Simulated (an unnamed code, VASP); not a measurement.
# TePtS in two plane-wave programs, part 2 of 3

Wanted: the spread between two codes on one cell, functional and k mesh. The cell is taken from a series of runs on this material, whose earlier steps may have relaxed, scaled, displaced or heated it; both programs get it as it stands.

VASP 6.6.1 and the unnamed code.

So far: Starting point; the unnamed code: zone-centre phonons, PBE, pair 1.

### 3. VASP: zone-centre phonons, PBE, pair 1

Level of this step: PBE; plane waves and PAW (Pt, S, Te) (VASP).

The same cell, functional and mesh now go to VASP, with its own data sets.

Lines of VASP's logs that name or quote its potential files are left out.

File INCAR:

```
SYSTEM = TePtS
PREC = Accurate
ENCUT = 500
EDIFF = 1E-08
NELM = 120
ISMEAR = 0
SIGMA = 0.01
LREAL = .FALSE.
ALGO = Normal
GGA = PE
NBANDS = 17
LASPH = .TRUE.
LORBIT = 11
LWAVE = .FALSE.
LCHARG = .FALSE.
ISIF = 2
IBRION = 8
GGA_COMPAT = .FALSE.
EFERMI = MIDGAP
NELMDL = -8
KPAR = 2
```

File POSCAR:

```
TePtS
1.0
    3.6963773488      0.0000000000      0.0000000000
   -1.8481886744      3.3001615320      0.0000000000
    0.0000000000      0.0000000000     30.0000000000
Pt S Te
1 1 1
Direct
    0.9993518208      0.9987036416      0.3351571485
    0.3304056656      0.6608113312      0.3755785439
    0.6702425136      0.3404850272      0.2859309741
```

File KPOINTS:

```
Automatic mesh
0
Gamma
9 9 1
0 0 0
```

PAW data sets: Pt, S and Te (PBE family, release 64).

Run with:

```bash
> mpirun -np 2 vasp_std
```

Numbers of over 12 decimals in the logs are rounded to 6 here.

The program printed:

```text
[banner, memory and clock lines left out]
running    2 mpi-ranks, on    1 nodes
 distrk:  each k-point on    1 cores,    2 groups
 distr:  one band on    1 cores,    1 groups

 POSCAR found type information on POSCAR PtS Te
 POSCAR found :  3 types and       3 ions
 LDA part: xc-table for (Slater+PW92), standard interpolation
 POSCAR, INCAR and KPOINTS ok, starting setup
 FFT: planning ... GRIDC
 FFT: planning ... GRID_SOFT
 FFT: planning ... GRID
 WAVECAR not read
 entering main loop
       N       E                     dE             d eps       ncg     rms          rms(c)
DAV:   1     0.167095432474E+03    0.16710E+03   -0.66065E+03   850   0.873E+02
DAV:   2     0.460334242456E+01   -0.16249E+03   -0.15362E+03  1403   0.155E+02
DAV:   3    -0.148267732696E+02   -0.19430E+02   -0.19313E+02  1067   0.670E+01
DAV:   4    -0.152210368967E+02   -0.39426E+00   -0.39346E+00  1223   0.113E+01
DAV:   5    -0.152299924457E+02   -0.89555E-02   -0.89547E-02  1279   0.169E+00
DAV:   6    -0.152301443779E+02   -0.15193E-03   -0.15193E-03  1244   0.178E-01
DAV:   7    -0.152301462307E+02   -0.18528E-05   -0.18528E-05  1297   0.200E-02
DAV:   8    -0.152301462610E+02   -0.30282E-07   -0.30279E-07  1244   0.227E-03    0.138E+01
DAV:   9    -0.143511331370E+02    0.87901E+00   -0.52641E+00  1162   0.210E+01    0.890E+00
DAV:  10    -0.142525162753E+02    0.98617E-01   -0.18237E+00  1071   0.113E+01    0.347E+00
DAV:  11    -0.141814876069E+02    0.71029E-01   -0.22514E-01  1164   0.407E+00    0.709E-01
DAV:  12    -0.141801719192E+02    0.13157E-02   -0.36330E-02  1190   0.145E+00    0.407E-01
DAV:  13    -0.141800259306E+02    0.14599E-03   -0.24549E-03  1232   0.382E-01    0.234E-01
DAV:  14    -0.141802096634E+02   -0.18373E-03   -0.14310E-03  1081   0.174E-01    0.126E-01
[...]
DAV:  25    -0.141804562173E+02   -0.19797E-05   -0.49745E-08   966   0.908E-04    0.437E-04
DAV:  26    -0.141804572431E+02   -0.10258E-05   -0.12465E-08   960   0.320E-04    0.187E-04
DAV:  27    -0.141804577061E+02   -0.46304E-06   -0.57232E-09   895   0.268E-04    0.738E-05
DAV:  28    -0.141804578394E+02   -0.13326E-06   -0.40168E-10   958   0.109E-04    0.504E-05
DAV:  29    -0.141804580034E+02   -0.16400E-06   -0.10311E-09   818   0.927E-05    0.757E-05
DAV:  30    -0.141804580212E+02   -0.17845E-07    0.20420E-10   898   0.338E-05    0.196E-05
DAV:  31    -0.141804580505E+02   -0.29235E-07    0.61518E-11   772   0.328E-05    0.249E-05
DAV:  32    -0.141804580576E+02   -0.70984E-08    0.23356E-10   877   0.170E-05
   1 F= -.14180458E+02 E0= -.14180458E+02  d E =0.000000E+00
 Linear response reoptimize wavefunctions to high precision
DAV:   1    -0.141804580615E+02   -0.39199E-08    0.23987E-10   827   0.984E-06
DAV:   2    -0.141804580616E+02   -0.90040E-10    0.25033E-10  1001   0.259E-06
 Linear response DOF=           9
 Linear response progress:
  Degree of freedom:   1/  9
       N       E                     dE             d eps       ncg     rms          rms(c)
RMM:   1    -0.253521717180E+00   -0.25352E+00   -0.25299E-01  2535   0.336E+00
RMM:   2    -0.247437775956E+00    0.60839E-02   -0.74554E-03  2144   0.525E-01    0.216E-01
RMM:   3    -0.247349644152E+00    0.88132E-04   -0.43102E-04  2140   0.133E-01    0.132E-01
RMM:   4    -0.248013870634E+00   -0.66423E-03   -0.74439E-04  2260   0.156E-01    0.235E-02
RMM:   5    -0.247963761879E+00    0.50109E-04   -0.51093E-05  2243   0.440E-02    0.103E-02
RMM:   6    -0.247966473667E+00   -0.27118E-05   -0.91985E-06  2323   0.168E-02    0.229E-03
RMM:   7    -0.247954324066E+00    0.12150E-04   -0.13345E-06  2434   0.733E-03    0.145E-03
RMM:   8    -0.247943581417E+00    0.10743E-04   -0.37711E-07  2363   0.242E-03    0.255E-04
RMM:   9    -0.247941582883E+00    0.19985E-05   -0.38361E-08  2481   0.728E-04    0.224E-04
RMM:  10    -0.247942495558E+00   -0.91268E-06    0.26126E-08  2465   0.473E-04    0.314E-05
RMM:  11    -0.247942702338E+00   -0.20678E-06   -0.32442E-12  2524   0.103E-04    0.176E-05
[...]
RMM:  13    -0.285320907374E+00   -0.70468E-07   -0.26026E-08  1603   0.256E-04    0.427E-05
RMM:  14    -0.285321218336E+00   -0.31096E-06   -0.64962E-08  1640   0.143E-04    0.265E-05
RMM:  15    -0.285321254633E+00   -0.36298E-07   -0.12279E-08  1657   0.120E-04    0.105E-05
RMM:  16    -0.285321223705E+00    0.30928E-07   -0.53059E-08  1634   0.512E-05    0.751E-06
RMM:  17    -0.285321210292E+00    0.13413E-07   -0.16769E-08  1652   0.493E-05    0.430E-06
RMM:  18    -0.285321210564E+00   -0.27158E-09   -0.23747E-08  1618   0.281E-05    0.364E-06
 first order change of Fermi-energy  -0.30296E+00
 force on displaced ion       1 direction 3 :  -0.000   0.131 -14.838
 Linear response progress:
  Degree of freedom:   4/  9
       N       E                     dE             d eps       ncg     rms          rms(c)
RMM:   1    -0.100379828278E+00   -0.10038E+00    0.24562E-02  3379   0.200E+00
RMM:   2    -0.987023742433E-01    0.16775E-02   -0.27900E-03  2294   0.314E-01    0.141E-01
RMM:   3    -0.987803273156E-01   -0.77953E-04   -0.12023E-04  2260   0.689E-02    0.758E-02
RMM:   4    -0.989425365181E-01   -0.16221E-03   -0.37717E-05  2335   0.368E-02    0.118E-02
RMM:   5    -0.989428362700E-01   -0.29975E-06   -0.16799E-06  2463   0.853E-03    0.466E-03
[...]
RMM:  12    -0.994908664837E-01   -0.99630E-07   -0.19919E-08  1586   0.276E-05    0.688E-06
RMM:  13    -0.994908789941E-01   -0.12510E-07    0.51171E-08  1541   0.271E-05    0.259E-06
RMM:  14    -0.994908833171E-01   -0.43230E-08    0.48945E-08  1594   0.187E-05    0.223E-06
 first order change of Fermi-energy  -0.34711E+00
 force on displaced ion       2 direction 2 :   0.000  -5.985   0.086
 Linear response progress:
  Degree of freedom:   6/  9
       N       E                     dE             d eps       ncg     rms          rms(c)
RMM:   1    -0.138428731074E+00   -0.13843E+00    0.64474E-03  1974   0.189E+00
RMM:   2    -0.136165249275E+00    0.22635E-02   -0.25612E-03  1411   0.305E-01    0.212E-01
RMM:   3    -0.136012553240E+00    0.15270E-03   -0.21589E-04  1428   0.779E-02    0.130E-01
RMM:   4    -0.136006213526E+00    0.63397E-05   -0.10934E-04  1436   0.610E-02    0.267E-02
RMM:   5    -0.136018347033E+00   -0.12134E-04   -0.35754E-05  1513   0.328E-02    0.105E-02
RMM:   6    -0.136032243596E+00   -0.13897E-04   -0.15486E-06  1502   0.635E-03    0.449E-03
RMM:   7    -0.136035557957E+00   -0.33144E-05   -0.48514E-07  1527   0.299E-03    0.162E-03
RMM:   8    -0.136035708677E+00   -0.15072E-06   -0.68233E-08  1526   0.130E-03    0.877E-04
RMM:   9    -0.136034509290E+00    0.11994E-05   -0.36713E-08  1527   0.978E-04    0.292E-04
RMM:  10    -0.136036028658E+00   -0.15194E-05   -0.14088E-08  1546   0.241E-04    0.128E-04
RMM:  11    -0.136037924444E+00   -0.18958E-05   -0.50091E-08  1518   0.239E-04    0.563E-05
RMM:  12    -0.136038339399E+00   -0.41495E-06   -0.17920E-07  1588   0.178E-04    0.361E-05
RMM:  13    -0.136039414107E+00   -0.10747E-05   -0.54254E-07  1591   0.198E-04    0.223E-05
RMM:  14    -0.136039565673E+00   -0.15157E-06   -0.12036E-07  1605   0.868E-05    0.153E-05
RMM:  15    -0.136039607654E+00   -0.41982E-07   -0.14227E-07  1603   0.419E-05    0.764E-06
RMM:  16    -0.136039591345E+00    0.16309E-07    0.75513E-09  1656   0.582E-05    0.318E-06
RMM:  17    -0.136039601450E+00   -0.10105E-07   -0.62510E-08  1551   0.273E-05    0.190E-06
RMM:  18    -0.136039609772E+00   -0.83228E-08    0.63024E-08  1599   0.289E-05    0.179E-06
 first order change of Fermi-energy   0.18780E+00
 force on displaced ion       2 direction 3 :  -0.000   0.082  -8.874
 Linear response progress:
  Degree of freedom:   7/  9
       N       E                     dE             d eps       ncg     rms          rms(c)
RMM:   1    -0.396213803467E-01   -0.39621E-01    0.26136E-02  3456   0.104E+00
RMM:   2    -0.394354119016E-01    0.18597E-03   -0.17251E-03  2304   0.211E-01    0.861E-02
RMM:   3    -0.393918298122E-01    0.43582E-04   -0.74406E-05  2260   0.526E-02    0.544E-02
RMM:   4    -0.393563456584E-01    0.35484E-04   -0.29688E-05  2347   0.318E-02    0.638E-03
RMM:   5    -0.393477457392E-01    0.85999E-05   -0.15385E-06  2479   0.649E-03    0.348E-03
RMM:   6    -0.393400840096E-01    0.76617E-05   -0.18567E-07  2430   0.297E-03    0.904E-04
RMM:   7    -0.393396653742E-01    0.41864E-06    0.87389E-09  2499   0.724E-04    0.539E-04
RMM:   8    -0.393395484678E-01    0.11691E-06   -0.17255E-08  2499   0.310E-04    0.252E-04
RMM:   9    -0.393394530276E-01    0.95440E-07   -0.60182E-09  2499   0.127E-04    0.843E-05
RMM:  10    -0.393394284327E-01    0.24595E-07   -0.13306E-08  2524   0.619E-05    0.239E-05
RMM:  11    -0.393394346599E-01   -0.62272E-08   -0.30213E-08  2559   0.261E-05    0.683E-06
 first order change of Fermi-energy  -0.67048E-03
 force on displaced ion       3 direction 1 :  -8.506  -0.001   0.001
 Linear response progress:
  Degree of freedom:   8/  9
       N       E                     dE             d eps       ncg     rms          rms(c)
RMM:   1    -0.404136666005E-01   -0.40414E-01    0.27659E-02  2107   0.104E+00
RMM:   2    -0.401212875110E-01    0.29238E-03   -0.17940E-03  1421   0.214E-01    0.894E-02
RMM:   3    -0.400806079170E-01    0.40680E-04   -0.86030E-05  1391   0.545E-02    0.569E-02
RMM:   4    -0.400507316068E-01    0.29876E-04   -0.28316E-05  1452   0.329E-02    0.803E-03
RMM:   5    -0.400427026303E-01    0.80290E-05   -0.28790E-06  1525   0.903E-03    0.455E-03
RMM:   6    -0.400382902591E-01    0.44124E-05   -0.59533E-07  1512   0.378E-03    0.259E-03
RMM:   7    -0.400337052025E-01    0.45851E-05   -0.44087E-08  1521   0.200E-03    0.702E-04
RMM:   8    -0.400337144346E-01   -0.92321E-08   -0.77288E-09  1544   0.612E-04    0.355E-04
 first order change of Fermi-energy   0.41664E+00
 force on displaced ion       3 direction 2 :   0.000  -8.452   0.079
 Linear response progress:
  Degree of freedom:   9/  9
       N       E                     dE             d eps       ncg     rms          rms(c)
RMM:   1    -0.799049276420E-01   -0.79905E-01    0.27617E-02  1989   0.104E+00
RMM:   2    -0.791574811492E-01    0.74745E-03   -0.14490E-03  1401   0.213E-01    0.144E-01
RMM:   3    -0.789670455518E-01    0.19044E-03   -0.16669E-04  1500   0.672E-02    0.963E-02
RMM:   4    -0.789005347443E-01    0.66511E-04   -0.14907E-04  1543   0.540E-02    0.435E-02
RMM:   5    -0.788562762977E-01    0.44258E-04   -0.50307E-05  1522   0.316E-02    0.136E-02
RMM:   6    -0.788712815805E-01   -0.15005E-04   -0.41436E-06  1529   0.115E-02    0.748E-03
RMM:   7    -0.788771378596E-01   -0.58563E-05   -0.75021E-07  1533   0.423E-03    0.188E-03
RMM:   8    -0.788790266298E-01   -0.18888E-05   -0.10634E-07  1535   0.175E-03    0.145E-03
RMM:   9    -0.788813909236E-01   -0.23643E-05   -0.87653E-08  1543   0.162E-03    0.753E-04
RMM:  10    -0.788832930864E-01   -0.19022E-05   -0.35828E-09  1522   0.433E-04    0.504E-04
RMM:  11    -0.788878719365E-01   -0.45789E-05   -0.93014E-08  1575   0.765E-04    0.187E-04
RMM:  12    -0.788893081230E-01   -0.14362E-05   -0.13192E-07  1604   0.319E-04    0.152E-04
RMM:  13    -0.788909067388E-01   -0.15986E-05    0.17088E-07  1630   0.397E-04    0.717E-05
RMM:  14    -0.788910044557E-01   -0.97717E-07   -0.26953E-07  1640   0.124E-04    0.409E-05
RMM:  15    -0.788910788005E-01   -0.74345E-07   -0.32666E-07  1674   0.121E-04    0.181E-05
RMM:  16    -0.788910585900E-01    0.20210E-07   -0.13729E-07  1701   0.115E-04    0.247E-05
RMM:  17    -0.788911177108E-01   -0.59121E-07    0.55817E-08  1668   0.648E-05    0.510E-06
RMM:  18    -0.788911274299E-01   -0.97191E-08    0.68615E-08  1609   0.302E-05    0.415E-06
 first order change of Fermi-energy   0.11511E+00
 force on displaced ion       3 direction 3 :  -0.000   0.078  -9.492
 Linear response finished
```

Hardware: 2 MPI ranks of Intel Xeon Platinum 8259CL at 2.50GHz (Skylake/Cascade Lake), shared host.

Parts of OUTCAR (step 3):

```text
ion  position               nearest neighbor table
   1  0.999  0.999  0.335-   2 2.48   2 2.48   2 2.50   3 2.62   3 2.62   3 2.63
   2  0.330  0.661  0.376-   1 2.48   1 2.48   1 2.50
   3  0.670  0.340  0.286-   1 2.62   1 2.62   1 2.63

  LATTYP: Found a base centered orthorhombic cell.
 ALAT       =     3.6963773488
 B/A-ratio  =     1.7856193892
 C/A-ratio  =     8.1160544958

 Subroutine GETGRP returns: Found  2 space group operations
 (whereof  2 operations were pure point group operations)

The static configuration has the point symmetry C_1h.

 Found     25 irreducible k-points:

   k-points           NKPTS =     25   k-points in BZ     NKDIM =     25   number of bands    NBANDS=     17

   dimension x,y,z NGX =    28 NGY =   28 NGZ =  224
   dimension x,y,z NGXF=    56 NGYF=   56 NGZF=  448

   ENCUT  =  500.0 eV  36.75 Ry    6.06 a.u.   6.74  6.90 54.70*2*pi/ulx,y,z

   NELECT =      22.0000    total number of electrons

 k-points in reciprocal lattice and weights: Automatic mesh
   0.00000000  0.00000000  0.00000000       0.012
   0.11111111  0.00000000  0.00000000       0.049
   0.22222222  0.00000000  0.00000000       0.049
   0.33333333  0.00000000  0.00000000       0.049
   0.44444444  0.00000000  0.00000000       0.049
   0.00000000  0.11111111  0.00000000       0.025
   0.11111111  0.11111111  0.00000000       0.049
   0.22222222  0.11111111  0.00000000       0.049
   0.33333333  0.11111111  0.00000000       0.049
[...]
0.00000000  0.44444444  0.00000000       0.025
   0.11111111  0.44444444  0.00000000       0.025

 average (electrostatic) potential at core
       1 -77.5514       2 -94.5564       3 -97.7662

  Total        1.3873763      0.2826028     -0.1072735      0.0000000      0.0023723      0.0000000
  in kB        6.0739624      1.2372408     -0.4696455      0.0000000      0.0103861      0.0000000
  external PRESSURE =       2.2805192 kB  Pullay stress =       0.0000000 kB

  energy-cutoff  :      500.00
  volume of cell :      365.96
      direct lattice vectors                 reciprocal lattice vectors
     3.696377349  0.000000000  0.000000000     0.270535150  0.151507735  0.000000000
    -1.848188674  3.300161532  0.000000000     0.000000000  0.303015471  0.000000000
     0.000000000  0.000000000 30.000000000     0.000000000  0.000000000  0.033333333

 POSITION                                       TOTAL-FORCE (eV/Angst)
 -----------------------------------------------------------------------------------
      1.84819      3.29588     10.05471         0.000000      0.000232     -0.001023
     -0.00000      2.18078     11.26736        -0.000000      0.000758     -0.030013
      1.84819      1.12366      8.57793        -0.000000     -0.000990      0.031036
 -----------------------------------------------------------------------------------
    total drift:                               -0.000000     -0.000038     -0.000242

 Eigenvectors and eigenvalues of the dynamical matrix
 ----------------------------------------------------

   1 f  =    8.725614 THz    54.824648 2PiTHz  291.055144 cm-1    36.086223 meV
             X         Y         Z           dx          dy          dz
      1.848189  3.295883 10.054714    -0.000000   -0.012297    0.349916
     -0.000000  2.180784 11.267356     0.000000    0.029034   -0.935546
      1.848189  1.123656  8.577929     0.000000    0.000702    0.036293

   2 f  =    7.639119 THz    47.998001 2PiTHz  254.813585 cm-1    31.592844 meV
             X         Y         Z           dx          dy          dz
      1.848189  3.295883 10.054714    -0.431314    0.000000   -0.000000
     -0.000000  2.180784 11.267356     0.898377    0.000000    0.000000
      1.848189  1.123656  8.577929     0.082985    0.000000   -0.000000

   3 f  =    7.316713 THz    45.972267 2PiTHz  244.059291 cm-1    30.259482 meV
             X         Y         Z           dx          dy          dz
      1.848189  3.295883 10.054714     0.000000   -0.436110   -0.009230
     -0.000000  2.180784 11.267356    -0.000000    0.894790    0.029978
      1.848189  1.123656  8.577929    -0.000000    0.090346   -0.003592

   4 f  =    5.320135 THz    33.427396 2PiTHz  177.460610 cm-1    22.002302 meV
             X         Y         Z           dx          dy          dz
      1.848189  3.295883 10.054714     0.000000    0.032470   -0.571007
     -0.000000  2.180784 11.267356     0.000000    0.024546   -0.182330
      1.848189  1.123656  8.577929    -0.000000   -0.052491    0.797681

   5 f  =    5.007656 THz    31.464032 2PiTHz  167.037431 cm-1    20.709993 meV
             X         Y         Z           dx          dy          dz
      1.848189  3.295883 10.054714     0.513680    0.000000    0.000000
     -0.000000  2.180784 11.267356     0.320149    0.000000    0.000000
      1.848189  1.123656  8.577929    -0.796013   -0.000000   -0.000000

   6 f  =    4.989461 THz    31.349706 2PiTHz  166.430492 cm-1    20.634742 meV
             X         Y         Z           dx          dy          dz
      1.848189  3.295883 10.054714     0.000000   -0.508586   -0.037024
     -0.000000  2.180784 11.267356     0.000000   -0.327669   -0.014675
      1.848189  1.123656  8.577929    -0.000000    0.793450    0.053140

   7 f/i=    0.000809 THz     0.005082 2PiTHz    0.026978 cm-1     0.003345 meV
             X         Y         Z           dx          dy          dz
      1.848189  3.295883 10.054714     0.000000    0.080670    0.737253
     -0.000000  2.180784 11.267356     0.000000    0.032717    0.298877
      1.848189  1.123656  8.577929     0.000000    0.065228    0.596069

   8 f/i=    0.001143 THz     0.007184 2PiTHz    0.038139 cm-1     0.004729 meV
             X         Y         Z           dx          dy          dz
      1.848189  3.295883 10.054714     0.741688    0.000000   -0.000000
     -0.000000  2.180784 11.267356     0.300704    0.000000   -0.000000
      1.848189  1.123656  8.577929     0.599563    0.000000   -0.000000

   9 f/i=    0.001811 THz     0.011377 2PiTHz    0.060398 cm-1     0.007488 meV
             X         Y         Z           dx          dy          dz
      1.848189  3.295883 10.054714     0.000000   -0.737181    0.080694
     -0.000000  2.180784 11.267356     0.000000   -0.299112    0.032671
      1.848189  1.123656  8.577929     0.000000   -0.596040    0.065221

 ELASTIC MODULI CONTR FROM IONIC RELAXATION (kBar)
 Direction    XX          YY          ZZ          XY          YZ          ZX
 --------------------------------------------------------------------------------
 XX        -166.4760    -86.4668   -146.4868      0.0000     75.8376     -0.0000
 YY         -86.4668   -152.2190   -144.1854      0.0000    -60.8768     -0.0000
 ZZ        -146.4868   -144.1854   -175.4579      0.0000      1.7021     -0.0000
 XY           0.0000      0.0000      0.0000    -42.8143     -0.0000     70.7177
 YZ          75.8376    -60.8768      1.7021     -0.0000   -132.7288      0.0000
 ZX          -0.0000     -0.0000     -0.0000     70.7177      0.0000   -119.2862
 --------------------------------------------------------------------------------
```

### 4. Comparison

Known differences besides the potentials themselves: fixed occupations in the unnamed code, narrow Gaussian smearing in VASP; the unnamed code cuts the interaction across the vacuum, VASP repeats the sheet without a dipole correction; the data sets hold 40 valence electrons in the unnamed code (on its PAW soft_1 files) and 22 in VASP; the cutoff is 420 eV in the unnamed code and 500 eV in VASP. Total energies have different zeros and are not compared.

The two programs side by side:

| quantity | unnamed code | VASP | difference |
| --- | --- | --- | --- |
| optical mode 1 (cm⁻¹) | 166.9 | 166.4 | +0.31 % |
| optical mode 2 (cm⁻¹) | 167.6 | 167.0 | +0.33 % |
| optical mode 3 (cm⁻¹) | 177.4 | 177.5 | -0.03 % |
| optical mode 4 (cm⁻¹) | 245.1 | 244.1 | +0.43 % |
| optical mode 5 (cm⁻¹) | 255.9 | 254.8 | +0.45 % |
| optical mode 6 (cm⁻¹) | 291.4 | 291.1 | +0.13 % |

Modes are paired by rising frequency, not by their patterns, so a pair may set unlike modes beside each other; they are those without the splitting of longitudinal modes. Where the cell holds vacuum, a pressure given here is an average over it and none of the material.

(Part 2 of 3 ends here.)

[Lines on the potential files, build, host, timing and source positions are cut from VASP's logs without a mark.]

[Logs are printed without paths, hosts, clocks, repeated set-up lines and the standing remarks that a program may print on its own settings, such as how far it seeks lower states.]

[Hosts, paths, dates, database ids (printed as entryN), source tags and the programs' standing remarks are cut or masked in the printed files.]

[VASP runs that did not converge can be left out without a line of their own.]
